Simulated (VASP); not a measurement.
```
CELL_PARAMETERS angstrom
      0.00000     2.43500     2.43500
      2.43500     0.00000     2.43500
      2.43500     2.43500     0.00000
ATOMIC_POSITIONS crystal
  Be 0.00000 0.00000 0.00000
  S  0.25000 0.25000 0.25000
```

The base run (VASP): PBE GGA, plane waves, VASP's PBE PAW potentials (set 64). Settings: 400 eV cut-off, 8×8×8 Γ-centred mesh, Gaussian smearing of 0.050 eV, potentials Be S.

One setting is varied; ΔE counts from the most expensive setting. The base run took about 10 core-seconds. Costs are core time on shared hosts, one run each; read them as rough ratios.

The pressure holds a Pulay error that falls with the cut-off, as the column shows.

```tsv
setting	cost over the base run	electronic steps	ΔE (meV/atom)	pressure (GPa)
ENCUT = 150	?	12	?	?
ENCUT = 300	within a factor of 2	12	2.9	0.17
ENCUT = 350	within a factor of 2	12	1.5	0.40
base run	reference	12	1.1	0.38
ENCUT = 450	within a factor of 2	12	0.7	0.35
ENCUT = 800	within a factor of 2	12	0.0	0.39
ENCUT = 750	within a factor of 2	12	0.1	0.39
```

Problem. Fill in the missing entries.

Solution. 
- ENCUT = 150, cost over the base run: about 1/3
- ENCUT = 150, ΔE (meV/atom): 9.0
- ENCUT = 150, pressure (GPa): -14.27

Left out are runs that failed, have no time on record or changed the cell.

The compound is BeS in the zinc blende structure. The cell was not relaxed at this level.
